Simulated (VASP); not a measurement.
# GdB2Ru3 in VASP: single point with LDA

Aim: the single point of GdB2Ru3 with LDA.

Program: VASP 6.6.1. These are calculated values, not measurements. Logs are shortened: lines on timing, memory, paths and dates and some standing lists are left out, and cuts for length are marked.

## Step 1: The cell of the first run

The typed cell holds 6 atoms: a = 5.510 Å, b = 5.510 Å, c = 3.041 Å, α = 90.00°, β = 90.00°, γ = 60.00°.

## Step 2: Single point, LDA, collinear spin, ferromagnetic start

INCAR reads:

```
SYSTEM = GdB2Ru3
PREC = Accurate
ENCUT = 520
EDIFF = 1E-7
ISMEAR = -1
SIGMA = 0.1
LREAL = .False.
LASPH = .True.
NELM = 150
ALGO = Normal
ISIF = 2
LWAVE = .False.
LCHARG = .True.
ISPIN = 2
MAGMOM = 0 0 0 0 0 7
LORBIT = 11
LMAXMIX = 6
GGA = CA
LELF = .True.
LVHAR = .True.
NBANDS = 46
```

KPOINTS reads:

```
regular mesh
0
Gamma
  4 4 6
  0 0 0
```

POSCAR reads:

```
GdB2Ru3
1.0
    2.7549994000      4.7717974500      0.0000000000
   -2.7549994000      4.7717974500      0.0000000000
    0.0000000000      0.0000000000      3.0407295900
B Ru Gd
2 3 1
Direct
    0.3333000000      0.3334000000      0.0000000000
    0.6666000000      0.6667000000      0.0000000000
    0.5000000000      0.5000000000      0.5000000000
    0.5000000000      0.0000000000      0.5000000000
    0.0000000000      0.5000000000      0.5000000000
    0.0000000000      0.0000000000      0.0000000000
```

Potentials or basis: VASP PAW PBE potentials, release 64 (B, Ru_pv, Gd).

The run is started by

```bash
cat potpaw_PBE.64/B/POTCAR potpaw_PBE.64/Ru_pv/POTCAR potpaw_PBE.64/Gd/POTCAR > POTCAR
mpirun -np 1 vasp_std > vasp.out
```

OUTCAR:

```text
SYSTEM = GdB2Ru3
   PREC = Accurate
   ENCUT = 520
   EDIFF = 1E-7
   ISMEAR = -1
   LREAL = .False.
   LASPH = .True.
   NELM = 150
   ISIF = 2
   ISPIN = 2
   LORBIT = 11
   GGA = CA

 ion  position               nearest neighbor table
   1  0.333  0.333  0.000-   3 2.20   3 2.20   5 2.20   5 2.20   4 2.20   4 2.20
   2  0.667  0.667  0.000-   3 2.20   3 2.20   4 2.20   4 2.20   5 2.20   5 2.20
   3  0.500  0.500  0.500-   1 2.20   2 2.20   1 2.20   2 2.20   4 2.75   5 2.75   4 2.75   5 2.75
                             6 3.15   6 3.15   6 3.15   6 3.15
   4  0.500  0.000  0.500-   2 2.20   2 2.20   1 2.20   1 2.20   3 2.75   3 2.75   5 2.75   5 2.75
                             6 3.15   6 3.15   6 3.15   6 3.15
   5  0.000  0.500  0.500-   1 2.20   1 2.20   2 2.20   2 2.20   3 2.75   3 2.75   4 2.75   4 2.75
                             6 3.15   6 3.15   6 3.15   6 3.15
   6  0.000  0.000  0.000-   4 3.15   5 3.15   4 3.15   5 3.15   5 3.15   5 3.15   4 3.15   4 3.15
                             3 3.15   3 3.15   3 3.15   3 3.15

  LATTYP: Found a hexagonal cell.
 ALAT       =     5.5099975134
 C/A-ratio  =     0.5518567990

  Lattice vectors:

 A1 = (   2.7549994000,  -4.7717974500,   0.0000000000)
 A2 = (   2.7549994000,   4.7717974500,   0.0000000000)
 A3 = (   0.0000000000,   0.0000000000,   3.0407295900)

Analysis of symmetry for initial positions (statically):
=====================================================================
 Subroutine PRICEL returns:
 Original cell was already a primitive cell.

 Routine SETGRP: Setting up the symmetry group for a
 hexagonal supercell.

 Subroutine GETGRP returns: Found  4 space group operations
 (whereof  4 operations were pure point group operations)
 out of a pool of 24 trial point group operations.

The static configuration has the point symmetry C_2v.

Analysis of symmetry for dynamics (positions and initial velocities):
=====================================================================
 Subroutine PRICEL returns:
 Original cell was already a primitive cell.

 Routine SETGRP: Setting up the symmetry group for a
 hexagonal supercell.

 Subroutine GETGRP returns: Found  4 space group operations
 (whereof  4 operations were pure point group operations)
 out of a pool of 24 trial point group operations.

The dynamic configuration has the point symmetry C_2v.

Analysis of structural, dynamic, and magnetic symmetry:
=====================================================================
 Subroutine PRICEL returns:
 Original cell was already a primitive cell.

 Routine SETGRP: Setting up the symmetry group for a
 hexagonal supercell.

 Subroutine GETGRP returns: Found  4 space group operations
 (whereof  4 operations were pure point group operations)
 out of a pool of 24 trial point group operations.

The overall configuration has the point symmetry C_2v.

 Subroutine INISYM returns: Found  4 space group operations
 (whereof  4 operations are pure point group operations),
 and found     1 'primitive' translations

----------------------------------------------------------------------------------------

                                     Primitive cell

  volume of cell :      79.9487

  direct lattice vectors                    reciprocal lattice vectors
     2.754999400  4.771797450  0.000000000     0.181488243  0.104782318  0.000000000
    -2.754999400  4.771797450  0.000000000    -0.181488243  0.104782318  0.000000000
     0.000000000  0.000000000  3.040729590     0.000000000  0.000000000  0.328868441

  length of vectors
     5.509997513  5.509997513  3.040729590     0.209564588  0.209564588  0.328868441

  position of ions in fractional coordinates (direct lattice)
     0.333300000  0.333400000  0.000000000
     0.666600000  0.666700000  0.000000000
     0.500000000  0.500000000  0.500000000
     0.500000000  0.000000000  0.500000000
     0.000000000  0.500000000  0.500000000
     0.000000000  0.000000000  0.000000000

  ion indices of the primitive-cell ions
   primitive index   ion index
                 1           1
                 2           2
                 3           3
                 4           4
                 5           5
                 6           6

----------------------------------------------------------------------------------------

 KPOINTS: regular mesh

Automatic generation of k-mesh.
 Grid dimensions read from file:
 generate k-points for:    4    4    6

 Generating k-lattice:

  Cartesian coordinates                     Fractional coordinates (reciprocal lattice)
     0.045372061  0.026195580  0.000000000     0.250000000  0.000000000  0.000000000
    -0.045372061  0.026195580  0.000000000     0.000000000  0.250000000  0.000000000
     0.000000000  0.000000000  0.054811407     0.000000000  0.000000000  0.166666667

  Length of vectors
     0.052391147  0.052391147  0.054811407

  Shift w.r.t. Gamma in fractional coordinates (k-lattice)
     0.000000000  0.000000000  0.000000000

 Subroutine IBZKPT returns following result:
 ===========================================

 Found     28 irreducible k-points:

 Following reciprocal coordinates:
            Coordinates               Weight
  0.000000  0.000000  0.000000      1.000000
  0.250000  0.000000  0.000000      4.000000
  0.250000  0.250000  0.000000      2.000000
  0.500000  0.000000  0.000000      2.000000
  0.500000  0.500000  0.000000      1.000000
  0.500000  0.250000  0.000000      4.000000
[... 16 lines left out ...]
  0.250000  0.000000  0.500000      4.000000
  0.250000  0.250000  0.500000      2.000000
 [... further k-points ...]
   k-points           NKPTS =     28   k-points in BZ     NKDIM =     28   number of bands    NBANDS=     46
   number of dos      NEDOS =    301   number of ions     NIONS =      6
   total plane-waves  NPLWV =  42336
   dimension x,y,z NGX =    42 NGY =   42 NGZ =   24
   dimension x,y,z NGXF=    84 NGYF=   84 NGZF=   48
   ions per type =               2   3   1
   NGX,Y,Z   is equivalent  to a cutoff of  12.67, 12.67, 13.12 a.u.
   NGXF,Y,Z  is equivalent  to a cutoff of  25.34, 25.34, 26.24 a.u.
 SYSTEM =  GdB2Ru3
   PREC   = accura    normal or accurate (medium, high low for compatibility)
   ISTART =      0    job   : 0-new  1-cont  2-samecut
   ICHARG =      2    charge: 1-file 2-atom 10-const
   ISPIN  =      2    spin polarized calculation?
   LNONCOLLINEAR =      F non collinear calculations
   LSORBIT =      F    spin-orbit coupling
   LASPH  =      T    aspherical Exc in radial PAW
   ENCUT  =  520.0 eV  38.22 Ry    6.18 a.u.  10.24 10.24  5.65*2*pi/ulx,y,z
   NELM   =    150;   NELMIN=  2; NELMDL= -5     # of ELM steps
   EDIFF  = 0.1E-06   stopping-criterion for ELM
   LREAL  =      F    real-space projection
   EDIFFG = 0.1E-05   stopping-criterion for IOM
   NSW    =      0    number of steps for IOM
   IBRION =     -1    ionic relax: 0-MD 1-quasi-New 2-CG
   NFREE  =      0    steps in history (QN), initial steepest desc. (CG)
   ISIF   =      2    stress and relaxation
   ISYM   =      2    0-nonsym 1-usesym 2-fastsym
   POTIM  = 0.5000    time-step for ionic-motion
   TEBEG  =    0.0;   TEEND  =   0.0 temperature during run
   PSTRESS=    0.0 pullay stress
   NELECT =      66.0000    total number of electrons
   NUPDOWN=      -1.0000    fix difference up-down
   EMIN   =  10.00;   EMAX   =-10.00  energy-range for DOS
   EFERMI =   0.00;   METHOD = LEGACY
   ISMEAR =    -1;   SIGMA  =   0.10  broadening in eV -4-tet -1-fermi 0-gaus
   EFERMI_NEDOS =   21; number of points for ismear=-14 and -15
   IALGO  =     38    algorithm
   IMIX   =      4    mixing-type and parameters
     AMIX     =   0.40;   BMIX     =  1.00
     AMIX_MAG =   1.60;   BMIX_MAG =  1.00
  volume/ion in A,a.u.               =      13.32        89.92
  Fermi-wavevector in a.u.,A,eV,Ry     =   1.535745  2.902137 32.089503  2.358512
  Thomas-Fermi vector in A             =   2.642490
   LORBIT       =     11    0 simple, 1 ext, 2 COOP (PROOUT), +10 PAW based schemes
   GGA     = CA    functional components
   LHFCALC =     F    Hartree Fock is set to
   AEXX    =    0.0000 exact exchange contribution
   IVDW    =     0    specifies the selected vdW correction
   LEPSILON=     F    determine dielectric tensor
   LRPA    =     F    only Hartree local field effects (RPA)
 spin polarized calculation
  energy-cutoff  :      520.00
  volume of cell :       79.95
 maximum number of plane-waves:      2177
 NGX is ok and might be reduce to    42
   NGX = 21   NGY = 21   NGZ = 11

 number of electron      66.0000018 magnetization       6.8094708

 Free energy of the ion-electron system (eV)
  ---------------------------------------------------
  ext. energy  EPLUGINS =         0.00000000
  ---------------------------------------------------
  free energy    TOTEN  =       -61.23796048 eV

  energy without entropy =      -61.09596043  energy(sigma->0) =      -61.16696045

 E-fermi :   8.3613     XC(G=0): -13.1052

 val. band max:        8.3531376297   @ k =   0.0000   0.0000   0.5000
 cond. band min:       8.3796183327   @ k =   0.2500   0.0000   0.1667
 fundamental gap:      0.0264807030
 Fermi energy:         8.3612507341

 spin component 1

 k-point     1 :       0.0000    0.0000    0.0000
  band No.  band energies     occupation
      1     -35.6201      1.00000
      2     -34.3530      1.00000
      3     -33.8845      1.00000
      4     -33.8844      1.00000
      5     -33.7886      1.00000
      6     -33.7124      1.00000
[... 37 lines left out ...]
     44      14.6086      0.00000
     45      14.6097      0.00000

 k-point     2 :       0.2500    0.0000    0.0000
  band No.  band energies     occupation
      1     -35.6241      1.00000
      2     -34.2861      1.00000
      3     -33.9195      1.00000
      4     -33.8568      1.00000
      5     -33.7789      1.00000
      6     -33.7219      1.00000
[... 1048 lines left out ...]
 k-point    24 :       0.2500    0.2500    0.5000
  band No.  band energies     occupation
      1     -35.4567      1.00000
      2     -34.2633      1.00000
      3     -33.9601      1.00000
      4     -33.8992      1.00000
      5     -33.8976      1.00000
      6     -33.8862      1.00000
[... 37 lines left out ...]
     44      13.7388      0.00000
     45      13.7599      0.00000

 [... further k-points ...]

 spin component 2

 k-point     1 :       0.0000    0.0000    0.0000
  band No.  band energies     occupation
      1     -34.3981      1.00000
      2     -33.9338      1.00000
      3     -33.9337      1.00000
      4     -33.8235      1.00000
      5     -33.7475      1.00000
      6     -33.7472      1.00000
[... 37 lines left out ...]
     44      14.9171      0.00000
     45      14.9183      0.00000

 k-point     2 :       0.2500    0.0000    0.0000
  band No.  band energies     occupation
      1     -34.3313      1.00000
      2     -33.9690      1.00000
      3     -33.9050      1.00000
      4     -33.8139      1.00000
      5     -33.7570      1.00000
      6     -33.7474      1.00000
[... 1048 lines left out ...]
 k-point    24 :       0.2500    0.2500    0.5000
  band No.  band energies     occupation
      1     -34.3086      1.00000
      2     -34.0028      1.00000
      3     -33.9468      1.00000
      4     -33.9328      1.00000
      5     -33.9209      1.00000
      6     -33.8841      1.00000
[... 37 lines left out ...]
     44      14.3096      0.00000
     45      14.4323      0.00000

 [... further k-points ...]

 [bands above 45 left out]

------------------------ aborting loop because EDIFF is reached ----------------------------------------

  FORCE on cell =-STRESS in cart. coord.  units (eV):
  Direction    XX          YY          ZZ          XY          YZ          ZX
  --------------------------------------------------------------------------------------
  -------------------------------------------------------------------------------------
  Total       -4.8307892     -4.8257543     -6.6351307      0.0000000      0.0000000      0.0000000
  in kB      -96.8093628    -96.7084638   -132.9684962      0.0000000      0.0000000      0.0000000
  external PRESSURE =    -108.8287743 kB  Pullay stress =       0.0000000 kB

 VOLUME and BASIS-vectors are now :
 -----------------------------------------------------------------------------
  energy-cutoff  :      520.00
  volume of cell :       79.95
      direct lattice vectors                 reciprocal lattice vectors
     2.754999400  4.771797450  0.000000000     0.181488243  0.104782318  0.000000000
    -2.754999400  4.771797450  0.000000000    -0.181488243  0.104782318  0.000000000
     0.000000000  0.000000000  3.040729590     0.000000000  0.000000000  0.328868441

 POSITION                                       TOTAL-FORCE (eV/Angst)
 -----------------------------------------------------------------------------------
     -0.00028      3.18136      0.00000         0.001032     -0.001568      0.000000
     -0.00028      6.36224      0.00000         0.001032      0.001568      0.000000
      0.00000      4.77180      1.52036         0.000479      0.000000      0.000000
      1.37750      2.38590      1.52036        -0.001346      0.001054      0.000000
     -1.37750      2.38590      1.52036        -0.001346     -0.001054      0.000000
      0.00000      0.00000      0.00000         0.000148      0.000000      0.000000
 -----------------------------------------------------------------------------------
    total drift:                                0.000005     -0.000000     -0.000000

  FREE ENERGIE OF THE ION-ELECTRON SYSTEM (eV)
  ---------------------------------------------------
  free  energy   TOTEN  =       -61.2379604770 eV

  energy  without entropy=      -61.0959604326  energy(sigma->0) =      -61.16696045

 total charge

# of ion       s       p       d       f       tot
--------------------------------------------------
    1        0.706   1.081   0.000   0.000   1.787
    2        0.706   1.081   0.000   0.000   1.787
    3        0.369   6.302   6.102   0.000  12.773
    4        0.369   6.302   6.102   0.000  12.773
    5        0.369   6.302   6.102   0.000  12.773
    6        2.041   5.584   0.569   7.043  15.237
--------------------------------------------------
tot          4.561  26.651  18.874   7.043  57.129

 magnetization (x)

# of ion       s       p       d       f       tot
--------------------------------------------------
    1       -0.001  -0.002   0.000   0.000  -0.002
    2       -0.001  -0.002   0.000   0.000  -0.002
    3       -0.002   0.002  -0.071   0.000  -0.071
    4       -0.002   0.002  -0.071   0.000  -0.071
    5       -0.002   0.002  -0.071   0.000  -0.071
    6        0.003  -0.051   0.085   6.741   6.778
--------------------------------------------------
tot         -0.004  -0.049  -0.127   6.741   6.561
```

Wall time 7.7 min (1 thread of Intel Xeon Platinum 8488C (Sapphire Rapids), shared host); peak memory 0.29 GiB.

What came out:

```
Free energy                                           : -61.2380 eV
Pressure                                              : -10.9 GPa
Net moment                                            : 6.81 μB per cell
Site moments                                          : B -0.00; Ru -0.07; Gd +6.78 μB
Valence electrons inside the program's atomic spheres : B 1.79; Ru 12.77; Gd 15.24
```

Stress tensor (GPa, compression positive):
```
 -9.68   0.00   0.00
  0.00  -9.67   0.00
  0.00   0.00 -13.30
```

Levels at points of the mesh, in eV from the Fermi level:
Spin up:
| k point | band 34 | band 35 | band 36 | band 37 | band 38 | band 39 | band 40 | band 41 |
| --- | --- | --- | --- | --- | --- | --- | --- | --- |
| (0.00, 0.00, 0.00) | -0.33 | -0.33 | 0.13 | 0.13 | 0.46 | 0.73 | 1.98 | 2.01 |
| (0.50, 0.00, 0.00) | -0.74 | -0.68 | -0.67 | -0.28 | 0.28 | 0.33 | 2.26 | 3.00 |
| (0.50, 0.50, 0.00) | -0.74 | -0.68 | -0.67 | -0.28 | 0.28 | 0.34 | 2.26 | 3.00 |
| (0.00, 0.00, 0.50) | -0.62 | -0.50 | -0.50 | -0.05 | -0.05 | 1.21 | 1.34 | 1.34 |
| (0.50, 0.00, 0.50) | -1.06 | -0.24 | -0.11 | 1.04 | 1.04 | 1.31 | 1.52 | 2.43 |
| (0.50, 0.50, 0.50) | -1.06 | -0.24 | -0.11 | 1.04 | 1.05 | 1.31 | 1.52 | 2.43 |
Spin down:
| k point | band 28 | band 29 | band 30 | band 31 | band 32 | band 33 |
| --- | --- | --- | --- | --- | --- | --- |
| (0.00, 0.00, 0.00) | -0.18 | 0.11 | 0.11 | 0.40 | 0.89 | 0.89 |
| (0.50, 0.00, 0.00) | -0.76 | -0.69 | -0.44 | 0.19 | 0.93 | 0.99 |
| (0.50, 0.50, 0.00) | -0.76 | -0.69 | -0.44 | 0.19 | 0.93 | 0.99 |
| (0.00, 0.00, 0.50) | -0.34 | -0.34 | -0.01 | -0.01 | 0.79 | 1.23 |
| (0.50, 0.00, 0.50) | -0.27 | -0.05 | 0.59 | 0.89 | 1.00 | 1.06 |
| (0.50, 0.50, 0.50) | -0.27 | -0.05 | 0.59 | 0.89 | 1.00 | 1.06 |

Caveat: the PAW data sets were made with another functional, which shifts forces and pressure a little; spin-orbit coupling is left out, which moves the levels of the heavy elements; a cell with one magnetic atom can't hold antiferromagnetic order, which such compounds often take; without U or exact exchange the f levels are misplaced, which can shift volumes.
